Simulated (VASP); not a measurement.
## Pb(111) in VASP

How does Pb(111) behave as a surface?

Main program and level: VASP 6.6.1; PBE; plane waves and PAW (Pb).

### 1. Set-up

The cell holds 7 atoms: 7 Pb. Its edges and angles: a = 3.500 Å, b = 3.500 Å, c = 35.147 Å, α = 90.0°, β = 90.0°, γ = 60.0°. Vacuum lies along c.

### 2. Potential and states of the slab

A static run writes the electrostatic potential without exchange and correlation (LVHAR), which is flat in the vacuum and gives the level to count from. The dipole correction cancels the field that unlike faces would set up across the vacuum.

INCAR

```
SYSTEM = Pb
PREC = Normal
ENCUT = 300
EDIFF = 1E-06
NELM = 120
ISMEAR = -1
SIGMA = 0.1
LREAL = .FALSE.
ALGO = Fast
GGA = PE
NBANDS = 32
LORBIT = 11
LWAVE = .FALSE.
LCHARG = .TRUE.
LASPH = .TRUE.
IDIPOL = 3
LDIPOL = .TRUE.
DIPOL = 0.5 0.5 0.5
LVHAR = .TRUE.
LVACPOTAV = .TRUE.
LELF = .TRUE.
NEDOS = 1500
```

POSCAR

```
Pb
1.0
    3.5001785669      0.0000000000      0.0000000000
    1.7500892834      3.0312435567      0.0000000000
    0.0000000000      0.0000000000     35.1473029949
Pb
7
Direct
    0.0000000000      0.0000000000      0.2560651667
    0.3333333333      0.3333333333      0.3373767778
    0.6666666667      0.6666666667      0.4186883889
    0.0000000000      0.0000000000      0.5000000000
    0.3333333333      0.3333333333      0.5813116111
    0.6666666667      0.6666666667      0.6626232222
    0.0000000000      0.0000000000      0.7439348333
```

KPOINTS

```
Automatic mesh
0
Gamma
15 15 1
0 0 0
```

KPOINTS_OPT

```
Line mode
14
Line-mode
Reciprocal
  0.00000000   0.00000000   0.00000000 GAMMA
  0.00000000  -0.50000000   0.00000000 M

  0.00000000  -0.50000000   0.00000000 M
  0.33333333  -0.33333333   0.00000000 K

  0.33333333  -0.33333333   0.00000000 K
  0.00000000   0.00000000   0.00000000 GAMMA
```

The projector-augmented-wave data sets are Pb (PBE family, release 64).

Command:

```
$ mpirun -np 2 vasp_std
```

What it wrote:

```text
[banner, memory and clock lines left out]
running    2 mpi-ranks, on    1 nodes
 distrk:  each k-point on    2 cores,    1 groups
 distr:  one band on    1 cores,    2 groups

 POSCAR found type information on POSCAR Pb
 POSCAR found :  1 types and       7 ions
 LDA part: xc-table for (Slater+PW92), standard interpolation
 POSCAR, INCAR and KPOINTS ok, starting setup
 FFT: planning ... GRIDC
 FFT: planning ... GRID_SOFT
 FFT: planning ... GRID
 WAVECAR not read
 entering main loop
       N       E                     dE             d eps       ncg     rms          rms(c)
DAV:   1     0.104327699111E+03    0.10433E+03   -0.58182E+03  1728   0.405E+02
DAV:   2    -0.123688204293E+02   -0.11670E+03   -0.10943E+03  2368   0.886E+01
DAV:   3    -0.243090957682E+02   -0.11940E+02   -0.11743E+02  2200   0.315E+01
DAV:   4    -0.247929175156E+02   -0.48382E+00   -0.48358E+00  2320   0.643E+00
DAV:   5    -0.248031990471E+02   -0.10282E-01   -0.10281E-01  2256   0.107E+00    0.123E+01
RMM:   6    -0.248557725240E+02   -0.52573E-01   -0.42013E-02  2019   0.520E-01    0.733E+00
RMM:   7    -0.296583884144E+02   -0.48026E+01   -0.36927E-01  2563   0.110E+00    0.852E+00
RMM:   8    -0.246525730066E+02    0.50058E+01   -0.15738E-01  2421   0.828E-01    0.908E-01
RMM:   9    -0.246402767430E+02    0.12296E-01   -0.14562E-02  2263   0.346E-01    0.552E-01
RMM:  10    -0.246382601875E+02    0.20166E-02   -0.20229E-03  2254   0.139E-01    0.323E-01
RMM:  11    -0.246366066544E+02    0.16535E-02   -0.89550E-04  2180   0.822E-02    0.618E-02
RMM:  12    -0.246367149326E+02   -0.10828E-03   -0.13593E-04  2196   0.347E-02    0.381E-02
RMM:  13    -0.246366613365E+02    0.53596E-04   -0.23057E-04  2177   0.334E-02    0.244E-02
RMM:  14    -0.246367540680E+02   -0.92731E-04   -0.25620E-05  2189   0.134E-02    0.125E-02
RMM:  15    -0.246369126420E+02   -0.15857E-03   -0.18751E-05  2198   0.103E-02    0.627E-03
RMM:  16    -0.246369760769E+02   -0.63435E-04   -0.56795E-06  2059   0.580E-03    0.345E-03
RMM:  17    -0.246370237149E+02   -0.47638E-04   -0.62585E-06  2020   0.434E-03    0.180E-03
RMM:  18    -0.246370301642E+02   -0.64494E-05   -0.73289E-07  1791   0.168E-03    0.902E-04
RMM:  19    -0.246370401722E+02   -0.10008E-04   -0.70588E-07  1755   0.123E-03    0.132E-03
RMM:  20    -0.246370458514E+02   -0.56792E-05   -0.39484E-07  1601   0.977E-04    0.302E-04
RMM:  21    -0.246370537798E+02   -0.79284E-05   -0.14380E-07  1424   0.767E-04    0.186E-04
RMM:  22    -0.246370573462E+02   -0.35664E-05   -0.12603E-07  1415   0.730E-04    0.222E-04
RMM:  23    -0.246370580726E+02   -0.72639E-06   -0.20282E-08  1201   0.576E-04
|                                                                             |
|           W    W    AA    RRRRR   N    N  II  N    N   GGGG   !!!           |
|           W    W   A  A   R    R  NN   N  II  NN   N  G    G  !!!           |
|           W    W  A    A  R    R  N N  N  II  N N  N  G       !!!           |
|           W WW W  AAAAAA  RRRRR   N  N N  II  N  N N  G  GGG   !            |
|           WW  WW  A    A  R   R   N   NN  II  N   NN  G    G                |
|           W    W  A    A  R    R  N    N  II  N    N   GGGG   !!!           |
|                                                                             |
|     Did not find any points to average over, which means that no vacuum     |
|     field-free region was found. Please increase the size of  your cell     |
|     in the dimension of the dipole correction to obtain accurate            |
|     workfunction values.                                                    |
|                                                                             |

   1 F= -.24637058E+02 E0= -.24570615E+02  d E =-.132886E+00
 Start KPOINTS_OPT (optional k-point list driver)
k-point batch [1-27\42]
       N       E                     dE             ncg
DAV:   1     0.539844178076E+03   -0.13751E+05     1728
DAV:   2    -0.253260669938E+04   -0.30725E+04     2400
DAV:   3    -0.285294383091E+04   -0.32034E+03     2192
DAV:   4    -0.286428040580E+04   -0.11337E+02     2304
DAV:   5    -0.286455637114E+04   -0.27597E+00     2240
DAV:   6    -0.286456567590E+04   -0.93048E-02     2312
DAV:   7    -0.286456603643E+04   -0.36053E-03     2280
DAV:   8    -0.286456605142E+04   -0.14995E-04     2024
DAV:   9    -0.286456605205E+04   -0.62318E-06     1512
k-point batch [28-42\42]
       N       E                     dE             ncg
DAV:   1     0.946710912785E+04   -0.59507E+04      968
DAV:   2     0.786177609197E+04   -0.16053E+04     1320
DAV:   3     0.768187587026E+04   -0.17990E+03     1208
DAV:   4     0.767519675998E+04   -0.66791E+01     1240
DAV:   5     0.767507653588E+04   -0.12022E+00     1272
DAV:   6     0.767507243952E+04   -0.40964E-02     1296
DAV:   7     0.767507232996E+04   -0.10955E-03     1264
DAV:   8     0.767507232561E+04   -0.43537E-05     1032
DAV:   9     0.767507232542E+04   -0.18977E-06      792
```

Wall time 1.8 min (2 MPI ranks of Intel Xeon Platinum 8375C at 2.90GHz (Ice Lake), shared host); peak memory 0.46 GiB.

Lines that name or quote the potential files are left out of all logs, and their timing lines are given in words.

OUTCAR, selected parts (step 2):

```text
ion  position               nearest neighbor table
   1  0.000  0.000  0.256-   2 3.50   2 3.50   2 3.50
   2  0.333  0.333  0.337-   1 3.50   3 3.50   3 3.50   1 3.50   1 3.50   3 3.50
   3  0.667  0.667  0.419-   4 3.50   2 3.50   2 3.50   4 3.50   4 3.50   2 3.50
   4  0.000  0.000  0.500-   3 3.50   5 3.50   3 3.50   5 3.50   3 3.50   5 3.50
   5  0.333  0.333  0.581-   4 3.50   6 3.50   6 3.50   4 3.50   4 3.50   6 3.50
   6  0.667  0.667  0.663-   7 3.50   5 3.50   5 3.50   7 3.50   7 3.50   5 3.50
   7  0.000  0.000  0.744-   6 3.50   6 3.50   6 3.50

  LATTYP: Found a hexagonal cell.
 ALAT       =     3.5001785669
 C/A-ratio  =    10.0415742579

 Subroutine GETGRP returns: Found 12 space group operations
 (whereof 12 operations were pure point group operations)

The static configuration has the point symmetry D_3d.

 Found     27 irreducible k-points:

   k-points           NKPTS =     27   k-points in BZ     NKDIM =     27   number of bands    NBANDS=     32

   dimension x,y,z NGX =    16 NGY =   16 NGZ =  150
   dimension x,y,z NGXF=    32 NGYF=   32 NGZF=  300

   ENCUT  =  300.0 eV  22.05 Ry    4.70 a.u.   4.94  4.94 49.64*2*pi/ulx,y,z

   NELECT =      28.0000    total number of electrons

 k-points in reciprocal lattice and weights: Automatic mesh
   0.00000000  0.00000000  0.00000000       0.004
   0.06666667  0.00000000  0.00000000       0.027
   0.13333333  0.00000000  0.00000000       0.027
   0.20000000  0.00000000  0.00000000       0.027
   0.26666667  0.00000000  0.00000000       0.027
   0.33333333  0.00000000  0.00000000       0.027
   0.40000000 -0.00000000  0.00000000       0.027
   0.46666667  0.00000000  0.00000000       0.027
   0.13333333  0.06666667  0.00000000       0.027
[...]
-0.40000000  0.26666667  0.00000000       0.053
  -0.33333333  0.33333333  0.00000000       0.009

 dipolmoment           0.000000      0.000000     -0.000000 electrons x Angstroem

 average (electrostatic) potential at core
       1 -46.4751       2 -46.3945       3 -46.4664       4 -46.4162       5 -46.4664
       6 -46.3945       7 -46.4751

 E-fermi :   1.2802

 k-point     1 :       0.0000    0.0000    0.0000
  band No.  band energies     occupation
    ...
      7      -7.1691      2.00000
      8      -2.6020      2.00000
      9      -1.6305      2.00000
     10      -0.2849      2.00000
     11       1.2744      1.02931
     12       2.9137      0.00000
     13       4.2113      0.00000
     14       4.8414      0.00000
     15       5.0760      0.00000
     16       6.0303      0.00000
    ...

 k-point     2 :       0.0667    0.0000    0.0000
  band No.  band energies     occupation
    ...
      7      -7.1053      2.00000
      8      -2.5168      2.00000
      9      -1.5523      2.00000
     10      -0.2165      2.00000
     11       1.3302      0.75526
     12       2.9561      0.00000
     13       4.2608      0.00000
     14       4.8984      0.00000
     15       5.1285      0.00000
     16       5.9720      0.00000
    ...

 k-point     3 :       0.1333    0.0000    0.0000
  band No.  band energies     occupation
    ...
      6      -7.4992      2.00000
      7      -6.9166      2.00000
      8      -2.2642      2.00000
      9      -1.3223      2.00000
     10      -0.0210      2.00000
     11       1.4748      0.24995
     12       3.0205      0.00000
     13       4.2569      0.00000
     14       4.2743      0.00000
     15       4.5777      0.00000
    ...

  Total        1.8253378      1.8253378      0.9591444     -0.0000000      0.0000000     -0.0000000
  in kB        7.8424325      7.8424325      4.1208947     -0.0000000      0.0000000     -0.0000000
  external PRESSURE =       6.6019199 kB  Pullay stress =       0.0000000 kB

  energy-cutoff  :      300.00
  volume of cell :      372.91
      direct lattice vectors                 reciprocal lattice vectors
     3.500178567  0.000000000  0.000000000     0.285699710 -0.164948804  0.000000000
     1.750089283  3.031243557  0.000000000     0.000000000  0.329897608  0.000000000
     0.000000000  0.000000000 35.147302995     0.000000000  0.000000000  0.028451685

 POSITION                                       TOTAL-FORCE (eV/Angst)
 -----------------------------------------------------------------------------------
      0.00000      0.00000      9.00000         0.000000     -0.000000      0.111091
      1.75009      1.01041     11.85788         0.000000      0.000000     -0.258649
      3.50018      2.02083     14.71577         0.000000      0.000000      0.015545
      0.00000      0.00000     17.57365         0.000000      0.000000      0.000000
      1.75009      1.01041     20.43154        -0.000000     -0.000000     -0.015545
      3.50018      2.02083     23.28942        -0.000000     -0.000000      0.258649
      0.00000      0.00000     26.14730        -0.000000      0.000000     -0.111091
 -----------------------------------------------------------------------------------
    total drift:                               -0.000000      0.000000      0.000000

  FREE ENERGIE OF THE ION-ELECTRON SYSTEM (eV)
  ---------------------------------------------------
  free  energy   TOTEN  =       -24.6370580726 eV

  energy  without entropy=      -24.5041725573  energy(sigma->0) =      -24.57061531

 vacuum level on the upper side and lower side of the slab         4.946         4.946

 total charge
# of ion       s       p       d       tot
------------------------------------------
    1        1.730   1.272   0.054   3.055
    2        1.738   1.335   0.074   3.146
    3        1.741   1.320   0.075   3.136
    4        1.733   1.340   0.074   3.147
    5        1.741   1.320   0.075   3.136
    6        1.738   1.335   0.074   3.146
    7        1.730   1.272   0.054   3.055
--------------------------------------------------
tot         12.150   9.195   0.478  21.823

[... 3 further parts left out ...]
```

The data set Pb keeps the semicore shell frozen, which is cheaper and a little less accurate.

Numbers from this step:

- electronic cycles: 23
- electrons: 28
- free energy (TOTEN): -24.64 eV
- energy at zero smearing: -24.57 eV
- Fermi energy: 1.280 eV
- metallic: yes
- DOS at the Fermi level: 4.114 states/eV/cell
- dipole moment: 0, 0, 0 e·Å
- vacuum levels: 4.946, 4.946 eV
- work functions of the upper and lower face: 3.666, 3.666 eV

The electronic bands at the labelled points (eV, zero at the Fermi level; # counts the bands kept):

```
          point    #11    #12    #13    #14    #15    #16    #17    #18
              Γ  -0.01   1.63   2.93   3.56   3.80   4.76   5.07   5.63
0.46 of the way  -0.04   0.51   0.74   1.12   1.40   2.11   2.26   2.78
              M  -3.05  -2.65  -2.45  -2.23   0.55   0.80   1.18   1.62
0.46 of the way  -2.72  -2.35  -2.18  -1.99   0.16   0.21   0.28   0.63
              K  -2.15  -2.15  -2.10  -1.55  -1.55  -1.21  -0.83  -0.83
0.46 of the way  -0.76  -0.44  -0.21  -0.03   0.35   0.60   0.74   1.67
              Γ  -0.01   1.63   2.93   3.56   3.80   4.76   5.07   5.63
```

The density of states has structure finer than the step of the table below, so its rows give means over 1 eV, whole bins alone (the curve runs from -12.0 to 7.90 eV). Peaks (eV: height): total 2.4: 6.41, 3.2: 6.26, 4.1: 5.83, 5.7: 6.17; Pb s -7.0: 4.14; Pb p -2.4: 3.51, 2.4: 3.88, 3.2: 3.68, 4.1: 3.20; Pb d 2.4: 0.478, 3.2: 0.506, 6.1: 0.751, 6.8: 0.775.

Means over bins of 0.070 eV. Density of states against energy, zero at the Fermi level; means over each step; values in states/eV/cell:

```
energy (eV)    total    Pb s    Pb p     Pb d
        -11     1.04   0.807  0.0387   2.6e-4
        -10     1.88    1.42   0.118  0.00486
         -9     2.75    2.11   0.189   0.0159
         -8     4.30    3.50   0.207   0.0383
         -7     3.78    3.30  0.0873   0.0270
         -6   0.0758  0.0684  5.2e-4   3.5e-4
         -5  0.00125       0  7.5e-4        0
         -4    0.626  0.0113   0.402  0.00538
         -3     2.98  0.0992    1.88   0.0537
         -2     4.96   0.308    3.05    0.118
         -1     3.54   0.279    2.09    0.119
          0     3.73   0.226    2.19    0.195
          1     4.45   0.183    2.59    0.316
          2     5.59   0.165    3.32    0.400
          3     5.31   0.119    3.12    0.412
          4     5.22  0.0966    2.77    0.387
          5     5.26  0.0822    2.49    0.357
          6     5.24  0.0915    1.69    0.658
          7     2.81  0.0648   0.806    0.522
```

The planar average of the electrostatic potential oscillates, so the rows of the table below give means over windows of 2.81 Å about each position, cut where the curve ends. Its maxima inside the range that stand out by 2 % of the span (Å: eV): 10.4: 1.39, 13.2: 1.24, 16.2: 1.29, 19.0: 1.29, 21.9: 1.24, 24.7: 1.39. Its minima: 9.0: -10.6, 11.8: -10.6, 14.8: -10.6, 17.6: -10.6, 20.4: -10.6, 23.3: -10.6, 26.1: -10.6.

Zero at the Fermi level. Planar average of the electrostatic potential against height; means over each step:

height (Å), planar average of the electrostatic potential (eV) and a bar from the least value:
```
     1.41        3.7 ##############################
     4.21        3.7 ##############################
     7.02        1.8 ########################
     9.83       -4.9 
    12.64       -5.0 
    15.45       -5.0 
    18.27       -5.0 
    21.07       -5.0 
    23.88       -5.0 
    26.69       -4.3 ##
    29.50        3.6 ##############################
    32.31        3.7 ##############################
```

Density of states in the PAW spheres, an atom over height of the layer and energy from the Fermi level.

Ten even steps from '_' (0.000 states/eV) to '@' (0.661 states/eV), each cell a mean:
```
**==**++**==**
**++++++++++**
++==++++++==++
**====++====**
++++======++++
****++++++****
##%%##**##%%##
**%%%%%%%%%%**
==**********==
::--======--::
..::::::::::..
__..........__
______________
______________
______________
______________
______________
______________
--==========--
@@@@##%%##@@@@
@@####%%####@@
@@%%%%%%%%%%@@
```
Columns: height of the layer (Å) from 9 to 26.1; rows upwards: energy from the Fermi level (eV) from -7.9 to 0.5.

Force by atom:

```
atom  x (eV/Å)  y (eV/Å)  z (eV/Å)   size
 Pb1     0.000     0.000     0.111  0.111
 Pb2     0.000     0.000    -0.259  0.259
 Pb3     0.000     0.000     0.016  0.016
 Pb4     0.000     0.000     0.000  0.000
 Pb5     0.000     0.000    -0.016  0.016
 Pb6     0.000     0.000     0.259  0.259
 Pb7     0.000     0.000    -0.111  0.111
```

ELF in the ca plane at fractional y = 0.000, with atoms of Pb within 0.2 Å of it. It is the smooth field of the valence electrons, not physical close to the nuclei.

Ten even steps from '0' (0.00) to '9' (0.95), each cell a mean:
```
22248999998422222111112223358999999741000000
43236899986323444211234443347899998531000000
65324678764235676422357764334678875310000000
86422344432247888633478875322344432100000000
87422233322247888633578886322233322100000000
76323566643236787532467775323567654210000000
54235899975334555321245554346899987421000000
32247999997322333211123333358999998641000000
22258999998422222111112223368999999742000000
```
Columns run along c (16.0 Å, from fractional 0.43 to 0.89 of the cell), rows up along a (3.5 Å). Atoms in or near the plane, at fractional coordinates: Pb at (0.50, 0.00), Pb at (0.74, 0.00).

Valence density in the ca plane at fractional y = 0.000, with atoms of Pb within 0.2 Å of it. It is the smooth field of the valence electrons, not physical close to the nuclei.

Values in e/Å³, 5 rows by 16 columns, each cell a mean:
```
0.10 0.17 0.17 0.20 0.10 0.10 0.07 0.07 0.10 0.10 0.19 0.18 0.14 0.01 0.00 0.00
0.15 0.11 0.18 0.14 0.11 0.18 0.12 0.12 0.18 0.11 0.14 0.18 0.07 0.01 0.00 0.00
0.17 0.08 0.12 0.09 0.12 0.21 0.15 0.15 0.21 0.12 0.09 0.12 0.05 0.01 0.00 0.00
0.13 0.13 0.21 0.17 0.11 0.16 0.10 0.10 0.16 0.11 0.16 0.21 0.09 0.01 0.00 0.00
0.09 0.17 0.14 0.20 0.10 0.09 0.06 0.06 0.09 0.10 0.19 0.15 0.15 0.01 0.00 0.00
```
Columns run along c (16.0 Å, from fractional 0.43 to 0.89 of the cell), rows up along a (3.5 Å). Atoms in or near the plane, at fractional coordinates: Pb at (0.50, 0.00), Pb at (0.74, 0.00).

Electrostatic potential energy in the ca plane at fractional y = 0.000, with atoms of Pb within 0.2 Å of it. With pseudopotentials it is smooth inside the atoms' cores, unlike the true potential.

Values in eV, 5 rows by 16 columns, each cell a mean:
```
  3  -7 -28 -18   3   2   3   3   2   3 -19 -28  -6   4   5   5
 -2   1  -9  -3   1  -7   0   0  -7   1  -3  -9   2   5   5   5
 -7   3   2   3   0 -15  -2  -2 -14   0   3   2   4   5   5   5
  0  -1 -16  -7   2  -4   2   2  -3   2  -7 -16   0   5   5   5
  3  -8 -30 -20   3   3   4   4   3   3 -21 -30  -8   4   5   5
```
Columns run along c (16.0 Å, from fractional 0.43 to 0.89 of the cell; values clipped at the 3rd and 97th percentile), rows up along a (3.5 Å). Atoms in or near the plane, at fractional coordinates: Pb at (0.50, 0.00), Pb at (0.74, 0.00).

The map of layer states is cut here 0.5 eV above the Fermi level, so it leaves out the states above that.

The vacuum level lies 3.67 eV above the Fermi level at the upper face; both faces agree, as the slab has next to no dipole.

The program found no field-free point at its default tolerance, but its printed level agrees with the flat part of the planar average.

On this mesh the fine structure of the density of states is sampling noise, and high empty states may be cut by the number of bands.

### 3. Putting the energies together

This step: slab, PBE; plane waves and PAW (VASP 6.6.1).

This step runs nothing: it gathers the runs above.

### 4. What came out

| Property | Result |
| --- | --- |
| work function of the clean slab | 3.67 eV |

**Reading.** The work function is 3.67 eV at both faces. Spin-orbit coupling is left out, which matters for the heavy elements here. No atom was relaxed. The cell in the plane was kept as given and was not relaxed here.

[Lines on the potential files, build, host, timing and source positions are cut from VASP's logs without a mark.]

[Logs are printed without paths, hosts, clocks, repeated set-up lines and the standing remarks that a program may print on its own settings, such as how far it seeks lower states.]

[Hosts, paths, dates, database ids (printed as entryN), source tags and the programs' standing remarks are cut or masked in the printed files.]

[Runs that stopped without an error message from VASP are left out.]

[In band tables of VASP the shares of atoms and orbitals are scaled to a sum of 1 inside the atoms' spheres.]
